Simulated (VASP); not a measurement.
Given:

```
NbN
1.0
    2.92551     0.00000     0.00000
   -1.46276     2.53357     0.00000
    0.00000     0.00000     5.84812
Nb N
2 2
Cartesian
  0.00000   0.00000   0.00000
  0.00000   0.00000   2.92406
  0.00000   1.68905   1.46203
  1.46276   0.84452   4.38609
```

Calculation: r2SCAN meta-GGA, VASP's PBE PAW potentials (set 64) (plane waves; VASP 6.6.1). Run with 520 eV cut-off, 13×13×6 Γ-centred mesh, tetrahedra with Blöchl corrections, potentials Nb_sv N.

Give the energies of bands 11 to 21 at the high-symmetry points, in eV from the Fermi level.

```tsv
band	Γ	M	K	A	L	H
11	-8.12	-8.30	-6.69	-6.41	-7.04	-7.02
12	-4.88	-7.38	-6.69	-6.41	-7.04	-7.02
13	-4.88	-5.40	-6.59	-3.89	-5.68	-5.50
14	-4.01	-4.98	-5.74	-3.89	-5.68	-5.50
15	-3.23	-3.77	-5.74	-3.89	-4.30	-5.05
16	-1.89	-3.60	-3.41	-3.89	-4.30	-5.05
17	-1.89	-2.62	0.23	-0.57	-2.01	-0.38
18	-0.39	-1.87	0.23	-0.57	-2.01	-0.38
19	-0.39	2.47	0.85	0.76	3.71	2.59
20	0.31	3.66	0.85	0.76	3.71	2.59
21	0.31	3.98	1.74	0.76	4.07	2.71
```

It has no gap at this level: it comes out as a metal or semimetal.

The structure was generated: NbN was put into the NiAs type type (P6_3/mmc), which need not be its known phase. It was relaxed first, which changed the volume by -31 %.
